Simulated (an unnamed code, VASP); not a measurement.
# CoO (zincblende prototype) in two plane-wave programs, part 2 of 2

One calculation is typed for both programs; each brings its own data sets. How far apart do they land? The cell is invented: As first built, before any earlier steps moved the atoms or strained the cell (in the runner's words): zincblende prototype, lattice guessed from radii. It may not be a known or stable phase. The two relaxations start from unlike cells of this crystal (the structure described is the unnamed code's start), so only their ends are compared.

VASP 6.6.1 and the unnamed code.

So far: The structure; the unnamed code: relaxation of cell and atoms, PBE, DFT+U.

## (3) VASP: relaxation of cell and atoms, PBE, DFT+U

Level of this step: PBE, DFT+U (Co d 3.5 eV), spin-polarised from a ferromagnetic start; plane waves and PAW (Co, O); invented cell (VASP).

Its own start cell and the same functional, mesh and smearing now go to VASP, with its own data sets.

Lines of VASP's logs that name or quote its potential files are left out.

Input file INCAR:

```
SYSTEM = CoO
PREC = Accurate
ENCUT = 600
EDIFF = 1E-07
NELM = 200
ISMEAR = -1
SIGMA = 0.05
LREAL = .FALSE.
ALGO = Normal
GGA = PE
NBANDS = 16
ISPIN = 2
MAGMOM = 2.49 0.19
LDAU = .TRUE.
LDAUTYPE = 2
LDAUL = 2 -1
LDAUU = 3.5 0
LDAUJ = 0 0
LDAUPRINT = 1
LASPH = .TRUE.
LMAXMIX = 4
LORBIT = 11
LWAVE = .FALSE.
LCHARG = .FALSE.
ISIF = 3
IBRION = 2
NSW = 80
EDIFFG = -0.005
GGA_COMPAT = .FALSE.
NELMIN = 4
```

Input file POSCAR:

```
CoO
1.0
    0.0000000000      2.3090403445      2.3090403445
    2.3090403445      0.0000000000      2.3090403445
    2.3090403445      2.3090403445      0.0000000000
Co O
1 1
Direct
    0.0000000000      0.0000000000      0.0000000000
    0.2500000000      0.2500000000      0.2500000000
```

Input file KPOINTS:

```
Automatic mesh
0
Gamma
9 9 9
0 0 0
```

Potentials, in the order of the species: Co and O (PBE family, release 64).

Started as:

```sh
$ mpirun -np 1 vasp_std
```

Numbers of over 12 decimals in the logs are rounded to 6 here.

Output:

```text
[banner, memory and clock lines left out]
running    1 mpi-ranks, on    1 nodes
 distrk:  each k-point on    1 cores,    1 groups
 distr:  one band on    1 cores,    1 groups

 POSCAR found type information on POSCAR CoO
 POSCAR found :  2 types and       2 ions
 LDA part: xc-table for (Slater+PW92), standard interpolation
 POSCAR, INCAR and KPOINTS ok, starting setup
 FFT: planning ... GRIDC
 FFT: planning ... GRID_SOFT
 FFT: planning ... GRID
 WAVECAR not read
 entering main loop
       N       E                     dE             d eps       ncg     rms          rms(c)
DAV:   1     0.875655966771E+02    0.87566E+02   -0.73270E+03  2248   0.113E+03
DAV:   2    -0.801551543233E+01   -0.95581E+02   -0.81941E+02  2528   0.243E+02
DAV:   3    -0.135334751277E+02   -0.55180E+01   -0.54586E+01  2752   0.646E+01
DAV:   4    -0.135963623690E+02   -0.62887E-01   -0.62869E-01  2768   0.676E+00
DAV:   5    -0.135981944813E+02   -0.18321E-02   -0.18321E-02  2784   0.111E+00    0.170E+01
DAV:   6    -0.121436129875E+02    0.14546E+01   -0.25631E+01  2632   0.808E+01    0.214E+01
DAV:   7    -0.114030649479E+02    0.74055E+00   -0.75019E+00  2480   0.505E+01    0.854E+00
DAV:   8    -0.119004511127E+02   -0.49739E+00   -0.12425E+00  3032   0.110E+01    0.513E+00
DAV:   9    -0.120458988913E+02   -0.14545E+00   -0.33560E-01  3064   0.858E+00    0.130E+00
DAV:  10    -0.120942290731E+02   -0.48330E-01   -0.11525E-01  2960   0.661E+00    0.557E-01
DAV:  11    -0.121020132422E+02   -0.77842E-02   -0.38739E-02  2920   0.356E+00    0.392E-01
DAV:  12    -0.121075972124E+02   -0.55840E-02   -0.56122E-03  3064   0.191E+00    0.104E-01
DAV:  13    -0.121080054738E+02   -0.40826E-03   -0.70212E-04  2920   0.320E-01    0.633E-02
DAV:  14    -0.121081788750E+02   -0.17340E-03   -0.22536E-04  2816   0.153E-01    0.289E-02
DAV:  15    -0.121081918015E+02   -0.12927E-04   -0.16424E-05  2808   0.602E-02    0.103E-02
DAV:  16    -0.121081975840E+02   -0.57825E-05   -0.38085E-06  2888   0.444E-02    0.488E-03
DAV:  17    -0.121081980506E+02   -0.46657E-06   -0.25812E-06  3048   0.310E-02    0.330E-03
DAV:  18    -0.121081981542E+02   -0.10363E-06   -0.49916E-07  2624   0.766E-03    0.177E-03
DAV:  19    -0.121081982003E+02   -0.46105E-07   -0.67210E-08  1592   0.627E-03
   1 F= -.12108198E+02 E0= -.12108195E+02  d E =-.121082E+02  mag=     3.0000
 curvature:   0.00 expect dE= 0.000E+00 dE for cont linesearch  0.000E+00
 trial: gam= 0.00000 g(F)=  0.517E-46 g(S)=  0.840E-05 ort = 0.000E+00 (trialstep = 0.100E+01)
 search vector abs. value=  0.840E-05
 bond charge predicted
       N       E                     dE             d eps       ncg     rms          rms(c)
DAV:   1    -0.121082700964E+02   -0.71942E-04   -0.10015E-03  2464   0.486E-01    0.622E-02
DAV:   2    -0.121082056423E+02    0.64454E-04   -0.14010E-04  2600   0.178E-01    0.354E-02
DAV:   3    -0.121082031996E+02    0.24427E-05   -0.68766E-06  2544   0.494E-02    0.217E-02
DAV:   4    -0.121082026129E+02    0.58674E-06   -0.12292E-06  2704   0.174E-02    0.828E-03
DAV:   5    -0.121082021284E+02    0.48449E-06   -0.31335E-07  2536   0.557E-03    0.118E-03
DAV:   6    -0.121082021276E+02    0.77762E-09   -0.19614E-08  1168   0.212E-03
   2 F= -.12108202E+02 E0= -.12108199E+02  d E =-.392726E-05  mag=     3.0000
 trial-energy change:   -0.000004  1 .order   -0.000003   -0.000008    0.000003
 step:   0.8284(harm=  0.7364)  dis= 0.00000  next Energy=   -12.108202 (dE=-0.418E-05)
 reached required accuracy - stopping structural energy minimisation
```

Hardware: 1 MPI rank of Intel Xeon 6985P-C at 2.30GHz (Granite Rapids), shared host.

From OUTCAR (step 3):

```text
ion  position               nearest neighbor table
   1  0.000  0.000  0.000-   2 2.00   2 2.00   2 2.00   2 2.00
   2  0.250  0.250  0.250-   1 2.00   1 2.00   1 2.00   1 2.00

  LATTYP: Found a face centered cubic cell.
 ALAT       =     4.6180806890

 Subroutine GETGRP returns: Found 24 space group operations
 (whereof 24 operations were pure point group operations)

The static configuration has the point symmetry T_d .

 Found     35 irreducible k-points:

   k-points           NKPTS =     35   k-points in BZ     NKDIM =     35   number of bands    NBANDS=     16

   dimension x,y,z NGX =    28 NGY =   28 NGZ =   28
   dimension x,y,z NGXF=    56 NGYF=   56 NGZF=   56

   ENCUT  =  600.0 eV  44.10 Ry    6.64 a.u.   6.52  6.52  6.52*2*pi/ulx,y,z

   NELECT =      15.0000    total number of electrons

 k-points in reciprocal lattice and weights: Automatic mesh
   0.00000000  0.00000000  0.00000000       0.001
   0.11111111  0.00000000  0.00000000       0.011
   0.22222222  0.00000000  0.00000000       0.011
   0.33333333  0.00000000  0.00000000       0.011
   0.44444444  0.00000000  0.00000000       0.011
   0.11111111  0.11111111  0.00000000       0.008
   0.22222222  0.11111111  0.00000000       0.033
   0.33333333  0.11111111  0.00000000       0.033
   0.44444444  0.11111111  0.00000000       0.033
[...]
-0.33333333  0.44444444  0.11111111       0.033
  -0.33333333  0.44444444  0.22222222       0.033

atom =   1  type =  1  l = 2

 onsite density matrix

spin component  1

  0.9881 -0.0000 -0.0000  0.0000 -0.0000
 -0.0000  0.9881 -0.0000 -0.0000 -0.0000
 -0.0000 -0.0000  0.9705  0.0000  0.0000
  0.0000 -0.0000  0.0000  0.9881  0.0000
 -0.0000 -0.0000  0.0000  0.0000  0.9705

spin component  2

  0.1156  0.0000 -0.0000 -0.0000 -0.0000
  0.0000  0.1156 -0.0000 -0.0000 -0.0000
 -0.0000 -0.0000  0.9538  0.0000 -0.0000
 -0.0000 -0.0000  0.0000  0.1156  0.0000
 -0.0000 -0.0000 -0.0000  0.0000  0.9538

 occupancies and eigenvectors

  o =  0.1156  v =  0.0000  0.0000  0.0000  0.0000  0.0000  1.0000  0.0000  0.0000  0.0000  0.0000      0.0000  0.0000  0.0000  0.0000  0.0000  0.0000  0.0000  0.0000  0.0000  0.0000
  o =  0.1156  v =  0.0000  0.0000  0.0000  0.0000  0.0000  0.0000 -0.9999 -0.0000  0.0148  0.0000      0.0000  0.0000  0.0000  0.0000  0.0000  0.0000  0.0000  0.0000  0.0000  0.0000
  o =  0.1156  v =  0.0000  0.0000  0.0000  0.0000  0.0000  0.0000  0.0148 -0.0000  0.9999  0.0000      0.0000  0.0000  0.0000  0.0000  0.0000  0.0000  0.0000  0.0000  0.0000  0.0000
  o =  0.9538  v =  0.0000  0.0000  0.0000  0.0000  0.0000  0.0000 -0.0000  0.9654  0.0000  0.2607      0.0000  0.0000  0.0000  0.0000  0.0000  0.0000  0.0000  0.0000  0.0000  0.0000
  o =  0.9538  v =  0.0000  0.0000  0.0000  0.0000  0.0000  0.0000  0.0000 -0.2607 -0.0000  0.9654      0.0000  0.0000  0.0000  0.0000  0.0000  0.0000  0.0000  0.0000  0.0000  0.0000
  o =  0.9705  v =  0.0000  0.0000  0.9999  0.0000  0.0111  0.0000  0.0000  0.0000  0.0000  0.0000      0.0000  0.0000  0.0000  0.0000  0.0000  0.0000  0.0000  0.0000  0.0000  0.0000
  o =  0.9705  v =  0.0000 -0.0000 -0.0111 -0.0000  0.9999  0.0000  0.0000  0.0000  0.0000  0.0000      0.0000  0.0000  0.0000  0.0000  0.0000  0.0000  0.0000  0.0000  0.0000  0.0000
  o =  0.9881  v =  1.0000  0.0000  0.0000  0.0000  0.0000  0.0000  0.0000  0.0000  0.0000  0.0000      0.0000  0.0000  0.0000  0.0000  0.0000  0.0000  0.0000  0.0000  0.0000  0.0000
  o =  0.9881  v =  0.0000  0.9995 -0.0000 -0.0304  0.0000  0.0000  0.0000  0.0000  0.0000  0.0000      0.0000  0.0000  0.0000  0.0000  0.0000  0.0000  0.0000  0.0000  0.0000  0.0000
  o =  0.9881  v =  0.0000 -0.0304  0.0000 -0.9995 -0.0000  0.0000  0.0000  0.0000  0.0000  0.0000      0.0000  0.0000  0.0000  0.0000  0.0000  0.0000  0.0000  0.0000  0.0000  0.0000

 average (electrostatic) potential at core
       1 -83.6101       2 -70.1395

 E-fermi :   5.0440

 spin component 1
 k-point     1 :       0.0000    0.0000    0.0000
  band No.  band energies     occupation
    ...
      5       1.4987      1.00000
      6       1.4988      1.00000
      7       4.6818      0.99929
      8       4.6818      0.99929
      9       4.6819      0.99928
     10       5.2981      0.00616
     11      18.8391      0.00000
     12      18.8391      0.00000
     13      18.8391      0.00000
     14      24.1210      0.00000
    ...

 k-point     2 :       0.1111    0.0000    0.0000
  band No.  band energies     occupation
    ...
      5       1.4744      1.00000
      6       1.4746      1.00000
      7       3.9986      1.00000
      8       4.6072      0.99984
      9       4.6072      0.99984
     10       6.1092      0.00000
     11      17.7014      0.00000
     12      18.9086      0.00000
     13      18.9087      0.00000
     14      23.0940      0.00000
    ...

 k-point     3 :       0.2222    0.0000    0.0000
  band No.  band energies     occupation
    ...
      5       1.4290      1.00000
      6       1.4291      1.00000
      7       2.9973      1.00000
      8       4.4076      1.00000
      9       4.4077      1.00000
     10       7.4162      0.00000
     11      15.6583      0.00000
     12      18.8316      0.00000
     13      18.8316      0.00000
     14      22.3107      0.00000
    ...

 k-point     4 :       0.3333    0.0000    0.0000
  band No.  band energies     occupation
    ...
      5       1.4138      1.00000
      6       1.4140      1.00000
      7       1.8983      1.00000
      8       4.1556      1.00000
      9       4.1556      1.00000
     10       8.8959      0.00000
     11      13.7851      0.00000
     12      18.4255      0.00000
     13      18.4256      0.00000
     14      21.9132      0.00000
    ...

 k-point     5 :       0.4444    0.0000    0.0000
  band No.  band energies     occupation
    ...
      5       1.0070      1.00000
      6       1.4338      1.00000
      7       1.4339      1.00000
      8       3.9701      1.00000
      9       3.9702      1.00000
     10      10.2831      0.00000
     11      12.3021      0.00000
     12      18.0919      0.00000
     13      18.0919      0.00000
     14      21.7977      0.00000
    ...

 k-point     6 :       0.1111    0.1111    0.0000
  band No.  band energies     occupation
    ...
      5       1.3958      1.00000
      6       1.5278      1.00000
      7       4.0648      1.00000
      8       4.4655      0.99999
      9       4.4655      0.99999
     10       6.3124      0.00000
     11      18.0158      0.00000
     12      18.6367      0.00000
     13      18.6367      0.00000
     14      20.9667      0.00000
    ...

  Total        0.0038570      0.0038570      0.0038570      0.0000000      0.0000000      0.0000000
  in kB        0.2511762      0.2511762      0.2511762      0.0000000      0.0000000      0.0000000
  external PRESSURE =       0.2511762 kB  Pullay stress =       0.0000000 kB

  energy-cutoff  :      600.00
  volume of cell :       24.60
      direct lattice vectors                 reciprocal lattice vectors
    -0.000000000  2.308440310  2.308440310    -0.216596460  0.216596460  0.216596460
     2.308440310 -0.000000000  2.308440310     0.216596460 -0.216596460  0.216596460
     2.308440310  2.308440310 -0.000000000     0.216596460  0.216596460 -0.216596460

 POSITION                                       TOTAL-FORCE (eV/Angst)
 -----------------------------------------------------------------------------------
      2.30844      4.61688      2.30844         0.000000      0.000000      0.000000
      1.15422      1.15422      1.15422        -0.000000     -0.000000     -0.000000
 -----------------------------------------------------------------------------------
    total drift:                               -0.000000     -0.000000     -0.000000

  FREE ENERGIE OF THE ION-ELECTRON SYSTEM (eV)
  ---------------------------------------------------
  free  energy   TOTEN  =       -12.1082021276 eV

  energy  without entropy=      -12.1081955568  energy(sigma->0) =      -12.10819884

 reached required accuracy - stopping structural energy minimisation

 total charge
# of ion       s       p       d       tot
------------------------------------------
    1        0.342   0.406   7.135   7.883
    2        1.543   3.462   0.000   5.005
--------------------------------------------------
tot          1.885   3.867   7.135  12.887

 magnetization (x)
# of ion       s       p       d       tot
------------------------------------------
    1        0.020   0.046   2.649   2.715
    2        0.014   0.164   0.000   0.179
--------------------------------------------------
tot          0.035   0.210   2.649   2.894

[... 6 further parts left out ...]
```

The cell holds one magnetic atom, so no antiferromagnetic order fits into it.

## (4) Differences

Known differences besides the potentials themselves: VASP starts from the moments at which the unnamed code ended; U acts on the PAW sphere in VASP and on atomic orbitals in the unnamed code, so only states and trends compare; the data sets hold 23 valence electrons in the unnamed code (on its default PAW (the set named soft_2) files) and 15 in VASP; the cutoff is 420 eV in the unnamed code and 600 eV in VASP; site moments are counted in spheres of each program's own size. Total energies have different zeros and are not compared.

The two programs side by side:

| quantity | unnamed code | VASP | difference |
| --- | --- | --- | --- |
| volume (Å³) | 25.05 | 24.60 | +1.81 % |
| edge a after relaxation, in the typed setting (Å) | 3.284 | 3.265 | +0.60 % |
| total moment (μB) | 3.00 | 3.00 | 0.00 |
| moment on Co1 (μB) | 2.49 | 2.71 | -0.22 |
| moment on O2 (μB) | 0.19 | 0.18 | +0.01 |

## (5) Other set-ups

Further runs change the set-up of one program: the unnamed code's method, potentials or start, or VASP's data sets, cutoff or form of LDA. The table gives the unnamed code less VASP for each quantity, since a change that brings one quantity closer may part another.

| run | volume (%) | total moment (μB) | edge a after relaxation, in the typed setting (%) |
| --- | --- | --- | --- |
| as above | 1.8 | 0 | 0.60 |
| VASP with the data sets Co_sv and O | 2.2 | 0 | 0.71 |

## (6) What came out

| Quantity | Value |
| --- | --- |
| difference in volume (relaxation of cell and atoms, PBE, DFT+U) | 1.8 % |

What this shows: The difference in volume is 1.8 % (relaxation of cell and atoms, PBE, DFT+U). The data sets hold unlike numbers of valence electrons (23 in the unnamed code and 15 in VASP), so part of the differences may come from the potentials. For relaxation of cell and atoms, PBE, DFT+U, no further run moves any of the tabulated differences by more than a quarter of its size. How closely two codes agree says nothing of how well the functional describes the real material.

[Lines on the potential files, build, host, timing and source positions are cut from VASP's logs without a mark.]

[Logs are printed without paths, hosts, clocks, repeated set-up lines and the standing remarks that a program may print on its own settings, such as how far it seeks lower states.]

[Hosts, paths, dates, database ids (printed as entryN), source tags and the programs' standing remarks are cut or masked in the printed files.]

[VASP runs that did not converge can be left out without a line of their own.]
